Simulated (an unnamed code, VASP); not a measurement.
**SnS (honeycomb SnS bilayer, AA') in two plane-wave programs**

Wanted: the spread between two codes on one cell, functional and k mesh. Of the first pair: The structure shown is the start of the unnamed-code relaxation below; VASP solves that cell, so the two are compared at the walk's first step.

Program: the unnamed code. Level of theory: plane waves, with VASP 6.6.1 beside it; PBEsol with D3(BJ). Results are calculated unless marked as measured.

### Step 1. Starting point

The cell holds 4 atoms: 2 S and 2 Sn. Cell: a = 3.750 Å, b = 3.750 Å, c = 35.640 Å, α = 90.0°, β = 90.0°, γ = 120.0°. Vacuum lies along c. The height across the vacuum is the one that the program set for its solve, not the one typed.

### Step 2. The unnamed code: relaxation, PBEsol with D3(BJ)

The unnamed code runs on its default PAW (the set named soft_2) files.

The two programs are compared at the cell with which this relaxation starts, whose forces are those of its first step.

File input.yaml:

```yaml
crystal:
  lattice:
    - [3.75, 0.0, 0.0]
    - [-1.875, 3.2475952642, 0.0]
    - [0.0, 0.0, 23.92]
  atoms:
    - { symbol: S, position: [0.6666666667, 0.3333333333, 0.3762541806] }
    - { symbol: Sn, position: [0.3333333333, 0.6666666667, 0.4372909699] }
    - { symbol: S, position: [0.3333333333, 0.6666666667, 0.5627090301] }
    - { symbol: Sn, position: [0.6666666667, 0.3333333333, 0.6237458194] }
  periodic: [true, true, false]
kpoints:
  mp_grid: { grid: [12, 12, 1] }
hamiltonian:
  xc: pbesol
  dispersion: d3bj
scf:
  occupations: { method: fermi_dirac, width: 0.05 }
  convergence: { dr2_threshold: 1.0e-09 }
relax:
  f_tol: 0.004
  max_steps: 90
  cell: {}
output:
  write_potential: true
  write_density: true
  volumetric_format: npy
```

On the command line:

```bash
$ dft run input.yaml --threads 4 --pin off --max-ram 6144MiB --backend cpu --events-out ev --progress --plain --runs-dir out
```

Numbers of over 12 decimals in the logs are rounded to 6 here.

Output:

```text
Warning: crystal.periodic: the lattice vector that does not repeat stood 0.000° off the slab's normal, 23.920 Å along it as the deck builds it. The run solves the slab on a vector along the normal, 35.640 Å long, with every atom where it was (on the deck's vector they left 18.00 Å outside them, and the widest stretch free of ions among them is 3.00 Å). A fractional position that the run reports is one of the run's ce [...]
Warning: relax.cell: scf.convergence.dr2_threshold = 1e-9 eV is looser than the 1.57824297364e-10 eV advised for a relaxation that steers and ends on the stress (1e-10 eV for each atom of the cell: 4, times the square of relax.cell.stress_2d_tol = 0.05 N/m over 15.9 Å (the atoms' height at the walk's start and 5 Å past either face), 3.141e-2 GPa, over a crystal's default 0.05). What an SCF threshold leaves in a stress goes as its square root, and in the free energy as the threshold itself, and one threshold admits the most on a small cell: [figures from the program's tests cut] Set scf.convergence.dr2_threshold to 1.57824297364e-10 eV or tighter. [rest of the remark cut]
crystal.periodic: the lattice vector that does not repeat stood 0.000° off the slab's normal, 23.920 Å along it as the deck builds it. The run solves the slab on a vector along the normal, 35.640 Å long, with every atom where it was (on the deck's vector they left 18.00 Å outside them, and the widest stretch free of ions among them is 3.00 Å). A fractional position that the run reports is one of the run's cell, which [...]
Engine: dft, aarch64-unknown-linux-gnu
Pseudopotentials: kind: paw
Pseudopotential: S, paw, valence charge 6, recommended cutoff 420 eV (normal), S.paw
Pseudopotential: Sn, paw, valence charge 14, recommended cutoff 420 eV (normal), Sn.paw
Functional definition: PBEsol
  exchange = pbesol_x
  correlation = pbesol_c
Crystal: 4 atoms, lattice volume = 434.041 Å³
Basis set: ecut = 420 eV, 8519 PW (Γ), exchange–correlation on 54×54×480 points (8 copies of the dense FFT grid, shifted against one another)
Bands: 24, of which v1, the nominal top of the filled ones, is band 20 counted from 1 (19 counted from 0)
Symmetry: 6 space group operations
[...]
SCF iter   7: F=—  HF=-13671.284212 eV  |F-HF|=—  |Δ(HF+E_count)|=   1.06e-8  Δρ=1.16e-6  dr2=7.22e-9  ethr=2.12e-10  ⟨swp⟩=3.2  Hψ=904  notcnv=0
SCF iter   8: F=-13671.284212 eV  HF=-13671.284212 eV  |F-HF|=9.82e-11  |Δ(HF+E_count)|=  6.44e-10  Δρ=2.44e-7  dr2=5.42e-10  ethr=2.50e-12  ⟨swp⟩=10.5  Hψ=4199  notcnv=0
SCF 7 converged in 8 iterations: F = -13671.284212 eV  dr2 = 5.42e-10
relax step   7: F+E_penalty+E_count = -13671.28421239 eV  Δ(F+E_penalty+E_count) = -8.730e-5 eV  max|allowed force component| = 2.349e-3 eV/Å  Δτ_max = 0.0089 Å  P = -0.009 N/m  Ω = 405.772 Å³  energy of the carried Pulay correction = +1.374e-3 eV  fix = [c, alpha, beta]  reactions: c -0.000 N/m  (8 SCF iters, accepted)
Basis set: ecut = 420 eV, 7859 PW (Γ), exchange–correlation on 50×50×480 points (8 copies of the dense FFT grid, shifted against one another)
Initial wavefunctions: pseudopotential atomic-orbital guess (no wavefunctions were taken with the density)
iter 1 solved again at ethr=1.28e-6 eV; its pass at ethr=3.10e-3 eV (dr2=5.13e-4 eV) is discarded
SCF iter   1: F=—  HF=-13671.282915 eV  |F-HF|=—  |Δ(HF+E_count)|=         —  Δρ=2.96e-5  dr2=4.82e-7  ethr=1.28e-6  ⟨swp⟩=4.4  Hψ=5108  notcnv=0
eigensolver tolerance schedule: the retry pair's looser diagonalisation over-reported the residual by 1063.24 of it (diagonalisation noise at 0.79 of the residual, at the tolerance the schedule requests for it); recorded, not acted on — ethr = c·dr2/N_el stays at c = 1.0e-1
preconditioner: auto → Resta (q_TF=auto, 1.854 Å⁻¹)  ε∞=1.5  [insulator: Δε(μ)=1.262 eV  Ē_g=16.036 eV  σ=0.050 eV  W_gap=1.00  n_scr=20 (ndim 8)  ℏωp=11.7 eV  f_vac=0.699  D(μ)=0.00/eV (n_scr^D=0)  ε∞_Penn≈1.5  vacuum switching on, ρ_ref=1.9e-2 e/Å³]
SCF iter   2: F=—  HF=-13671.282958 eV  |F-HF|=—  |Δ(HF+E_count)|=   4.24e-5  Δρ=1.46e-5  dr2=1.48e-7  ethr=1.21e-9  ⟨swp⟩=4.6  Hψ=1422  notcnv=0
SCF iter   3: F=—  HF=-13671.282958 eV  |F-HF|=—  |Δ(HF+E_count)|=   3.99e-7  Δρ=5.44e-6  dr2=7.31e-7  ethr=3.69e-10  ⟨swp⟩=2.7  Hψ=882  notcnv=0  recentre
SCF iter   4: F=—  HF=-13671.282958 eV  |F-HF|=—  |Δ(HF+E_count)|=   7.68e-8  Δρ=2.08e-6  dr2=4.55e-8  ethr=3.69e-10  ⟨swp⟩=3.6  Hψ=958  notcnv=0
SCF iter   5: F=—  HF=-13671.282958 eV  |F-HF|=—  |Δ(HF+E_count)|=  2.56e-10  Δρ=8.41e-7  dr2=3.73e-9  ethr=1.14e-10  ⟨swp⟩=2.8  Hψ=624  notcnv=0
SCF iter   6: F=—  HF=-13671.282958 eV  |F-HF|=—  |Δ(HF+E_count)|=  7.88e-10  Δρ=4.25e-7  dr2=4.70e-9  ethr=9.32e-12  ⟨swp⟩=3.3  Hψ=960  notcnv=0
SCF iter   7: F=-13671.282958 eV  HF=-13671.282958 eV  |F-HF|=1.86e-10  |Δ(HF+E_count)|=  1.82e-10  Δρ=8.56e-8  dr2=3.40e-11  ethr=2.50e-12  ⟨swp⟩=13.2  Hψ=4037  notcnv=0
SCF 8 converged in 7 iterations: F = -13671.282958 eV  dr2 = 3.40e-11
relax step   8: F+E_penalty+E_count = -13671.28295783 eV  Δ(F+E_penalty+E_count) = +1.255e-3 eV  max|allowed force component| = 1.607e-3 eV/Å  Δτ_max = 0.0000 Å  P = -0.013 N/m  Ω = 405.772 Å³  fix = [c, alpha, beta]  reactions: c -0.000 N/m  stress off target by 1.35e-2 N/m on what of the cell is left free  SCF on the basis re-selected at this cell (its energy is not comparable with the rows above)  (7 SCF iters)
basis re-selected at this cell: Δ(F+E_penalty+E_count) = +1.255e-3 eV, ΔP = -0.004 N/m vs the last step (what re-selecting the basis moved, of the pressure what is left beyond the Pulay correction that the steps carried, after the strain that the cell walked since its last selection, with what the two solves' SCF thresholds leave and, on support functions, any second-order correction that the steps lacked; it is no measure of the basis error at this ecutwfc). The dense FFT grid was sized anew with the basis: this SCF ran on 25×25×240 points, the steps before it on 27×27×240, so part of this shift can come from that change (see relax.cell in the input reference). [rest of the remark cut]
WARN: The output density's exchange-correlation potential varies sharply where the density is thin. Do not read a vacuum level from v_tot or v_xc, or from such a field of the output density. On a cell that repeats whose density bears no net charge and no dipole along the vacuum's axis use v_es (v_loc + v_h of the components); under efield.dipole_correction with no amplitude use v_es + v_field, which holds any externa [...]
SCF converged after 7 iterations
Free energy (F): -13671.282958 eV
Harris-Foulkes:  -13671.282958 eV  (|F-HF|=1.86e-10)
Internal energy: -13671.282957 eV  (E = F + TS)
E sigma→0 (E₀):  -13671.282957 eV
Entropy (-TS):   -0.000001 eV (-0.000 meV/atom)
Fermi energy:    -4.952188 eV
--- Per-component energies (eV) ---
  E_band       = -738.583349
  E_kinetic    = 585.411986
  E_local      = -76529.474421  (includes V_loc(G=0)·N_el)
  E_nonlocal   = -3.162555
  E_hartree    = 38145.697512
  E_xc         = -950.177640
  E_vxc        = -367.377876  (∫ρ·V_xc dr)
  E_paw        = -9296.130085  (= ΣΔE_a)
  E_vpaw       = -715.375185  (= ΣTr[D̂ρ^β])
  E_aug_tail   = 0.000002  (compensation charges beyond the density's cutoff)
  E_ewald      = 34376.629492
  E_disp       = -0.770826  (pairwise vdW)
  E_core_change = 0.693578  (= ΣΔE_core)
  E_smearing   = -0.000001  (= −TS)
  E_closure    = 0.000000  (closes the sum)
  Σ components = -13671.282958   (vs F -13671.282958, Δ=0.00e0)
--- Forces (eV/Å), atoms counted from 1 ---
  atom   1  S     -0.00000000     0.00000000     0.00160646
  atom   2  Sn     0.00000000    -0.00000000    -0.00136767
  atom   3  S      0.00000000    -0.00000000    -0.00001760
  atom   4  Sn     0.00000000     0.00000000    -0.00022319
  max |Σ_I F_I| component: 2.00e-6 eV/Å
--- 2D stress c σ (N/m, compression-positive) ---
       -0.013476       0.000000      -0.000000
        0.000000      -0.013476      -0.000000
       -0.000000      -0.000000      -0.000000
  P = ½ c Tr σ = -0.0135 N/m
--- Band table (eV; the first three rows and the last of 19) ---
  k-point 0: bands = [... 16 lower, -6.8553, -6.0737, -6.0737, -5.9209, -3.4594, -2.3892, -1.1259, -0.6611]
  k-point 1: bands = [... 16 lower, -6.9528, -6.5695, -6.1717, -5.8287, -3.1072, -2.0642, -1.1171, -0.9566]
  k-point 2: bands = [... 16 lower, -7.2001, -7.0655, -6.4204, -5.7172, -2.8078, -1.9800, -1.6742, -0.7783]
  k-point 18: bands = [... 16 lower, -8.7948, -7.8972, -6.9256, -6.0826, -4.3584, -3.4527, -2.4378, -1.7862]
  the weakly bound empty levels are not read free of the cell's end (no_gap_told)
--- Relaxed structure (7 steps of the walk, 7 accepted, 1 SCFs on fresh bases) ---
  F+E_penalty+E_count = -13671.28295783 eV   max|allowed force component| = 1.607e-3 eV/Å   (the final SCF, on the basis selected at the relaxed cell)
  cell:  # Å, volume = 405.7719 Å³
    - [3.625825, 0, 0]
    - [-1.812912, 3.140056, 0]
    - [0, 0, 35.640000000192]
  atoms:
    - { symbol: S, position: [0.666667, 0.333333, 0.242762] }
    - { symbol: Sn, position: [0.333333, 0.666667, 0.284485] }
    - { symbol: S, position: [0.333333, 0.666667, 0.386596] }
    - { symbol: Sn, position: [0.666667, 0.333333, 0.428469] }
```

Elapsed: 42 s, on 4 threads of Arm Neoverse V2, shared host.

In the SCF lines HF is the Harris–Foulkes energy and dr2 the Hartree energy of the density residual, in eV; the loop may stop once dr2 is under the threshold and the program's other checks hold. Hψ counts applications of the Hamiltonian.

### Step 3. VASP: single point, PBEsol with D3(BJ), start cell, pair 1

The same cell, functional, mesh and smearing now go to VASP, with its own data sets.

Lines of VASP's logs that name or quote its potential files are left out.

File INCAR:

```
SYSTEM = SnS
PREC = Accurate
ENCUT = 400
EDIFF = 1E-06
NELM = 120
ISMEAR = -1
SIGMA = 0.05
LREAL = .FALSE.
ALGO = Normal
GGA = PS
IVDW = 12
NBANDS = 26
LORBIT = 11
LWAVE = .FALSE.
LCHARG = .FALSE.
ISIF = 2
LDIPOL = .TRUE.
IDIPOL = 3
DIPOL = 0.5 0.5 0.336
LVHAR = .TRUE.
LASPH = .TRUE.
GGA_COMPAT = .FALSE.
EFERMI = MIDGAP
NELMDL = -8
```

File POSCAR:

```
SnS
1.0
    3.7500000000      0.0000000000      0.0000000000
   -1.8750000000      3.2475950000      0.0000000000
    0.0000000000      0.0000000000     35.6400000000
S Sn
2 2
Direct
    0.6666667180      0.3333334360      0.2525252525
    0.3333334360      0.6666668719      0.3776655443
    0.3333334360      0.6666668719      0.2934904602
    0.6666667180      0.3333334360      0.4186307520
```

File KPOINTS:

```
Automatic mesh
0
Gamma
12 12 1
0 0 0
```

The projector-augmented-wave data sets are S and Sn_d (PBE family, release 64).

On the command line:

```bash
$ mpirun -np 1 vasp_std
```

Output:

```text
[banner, memory and clock lines left out]
running    1 mpi-ranks, on    1 nodes
 distrk:  each k-point on    1 cores,    1 groups
 distr:  one band on    1 cores,    1 groups

 POSCAR found type information on POSCAR S Sn
 POSCAR found :  2 types and       4 ions
|                                                                             |
|               ----> ADVICE to this user running VASP <----                  |
|                                                                             |
|     You enforced a specific xc type in the INCAR file but a different       |
|     [... a line on the potential file left out ...]
|     I HOPE YOU KNOW WHAT YOU ARE DOING!                                     |
|                                                                             |

 LDA part: xc-table for (Slater+PW92), standard interpolation
 POSCAR, INCAR and KPOINTS ok, starting setup
 FFT: planning ... GRIDC
 FFT: planning ... GRID_SOFT
 FFT: planning ... GRID
 WAVECAR not read
 entering main loop
       N       E                     dE             d eps       ncg     rms          rms(c)
DAV:   1     0.268445397592E+03    0.26845E+03   -0.15816E+04  1236   0.104E+03
DAV:   2     0.143099608871E+02   -0.25414E+03   -0.25108E+03  1228   0.263E+02
DAV:   3    -0.176751507209E+02   -0.31985E+02   -0.31702E+02  1210   0.111E+02
DAV:   4    -0.189108755222E+02   -0.12357E+01   -0.12321E+01  1242   0.255E+01
DAV:   5    -0.189454378457E+02   -0.34562E-01   -0.34539E-01  1436   0.425E+00
DAV:   6    -0.189467774711E+02   -0.13396E-02   -0.13396E-02  1410   0.726E-01
DAV:   7    -0.189468164579E+02   -0.38987E-04   -0.38986E-04  1556   0.101E-01
DAV:   8    -0.189468169221E+02   -0.46426E-06   -0.46412E-06  1220   0.138E-02    0.885E+00
DAV:   9    -0.182329042384E+02    0.71391E+00   -0.42424E+00  1450   0.143E+01    0.703E+00
DAV:  10    -0.182371333512E+02   -0.42291E-02   -0.22317E+00  1288   0.550E+00    0.219E+00
DAV:  11    -0.181843021885E+02    0.52831E-01   -0.46660E-01  1436   0.489E+00    0.568E-01
DAV:  12    -0.181837621453E+02    0.54004E-03   -0.44579E-02  1238   0.122E+00    0.302E-01
DAV:  13    -0.181831671157E+02    0.59503E-03   -0.10806E-02  1322   0.549E-01    0.147E-01
DAV:  14    -0.181831916759E+02   -0.24560E-04   -0.17055E-03  1340   0.257E-01    0.103E-01
[...]
DAV:  21    -0.181832555811E+02   -0.28938E-04   -0.47730E-06   894   0.800E-03    0.342E-03
DAV:  22    -0.181832639260E+02   -0.83448E-05   -0.42539E-07   886   0.315E-03    0.210E-03
DAV:  23    -0.181832744593E+02   -0.10533E-04   -0.24273E-07   828   0.238E-03    0.209E-03
DAV:  24    -0.181832843447E+02   -0.98853E-05   -0.33140E-07   836   0.154E-03    0.252E-03
DAV:  25    -0.181832868864E+02   -0.25417E-05   -0.85927E-08   840   0.137E-03    0.360E-04
DAV:  26    -0.181832892737E+02   -0.23873E-05   -0.37121E-08   770   0.799E-04    0.105E-03
DAV:  27    -0.181832905257E+02   -0.12519E-05   -0.34274E-08   814   0.875E-04    0.142E-04
DAV:  28    -0.181832912566E+02   -0.73089E-06   -0.10781E-08   762   0.469E-04
   1 F= -.18971208E+02 E0= -.18971103E+02  d E =-.209981E-03
```

(Continued in part 2 of 2.)

[Lines on the potential files, build, host, timing and source positions are cut from VASP's logs without a mark.]

[Logs are printed without paths, hosts, clocks, repeated set-up lines and the standing remarks that a program may print on its own settings, such as how far it seeks lower states.]

[Hosts, paths, dates, database ids (printed as entryN), source tags and the programs' standing remarks are cut or masked in the printed files.]

[VASP runs that did not converge can be left out without a line of their own.]
